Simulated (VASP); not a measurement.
Consider the following.

```
CELL_PARAMETERS angstrom
      1.82314    -3.15777     0.00000
      1.82314     3.15777     0.00000
      0.00000     0.00000     5.49657
ATOMIC_POSITIONS crystal
  Mn 0.00000 0.00000 0.50000
  Mn 0.00000 0.00000 0.00000
  As 0.33333 0.66667 0.25000
  As 0.66667 0.33333 0.75000
```
Starting moments (μB, in the order of the record's atoms Mn Mn As As): 2.9 2.9 -0.1 -0.1.

Calculation: PBE GGA, VASP's PBE PAW potentials (set 64) (plane waves; VASP). Run with 480 eV cut-off, 10×10×6 Γ-centred mesh, first-order Methfessel-Paxton smearing of 0.10 eV, potentials Mn_pv As.

Each relaxation starts from this cell; other phases were not tried.

The cell is relaxed at 1 GPa. What happens?

The volume per atom goes from 15.82 to 15.66 Å³ (-1.0 %), and the cell becomes a = 3.6341 Å, b = 3.6341 Å, c = 5.4775 Å, α = 90.00°, β = 90.00°, γ = 120.00°, space group P6_3/mmc.

Failed runs are left out, and for metals the shear rows, which the mesh's noise covers.

The compound is MnAs in the NiAs type structure. The spin order is the one that the start imposed; others were not tried in this run.
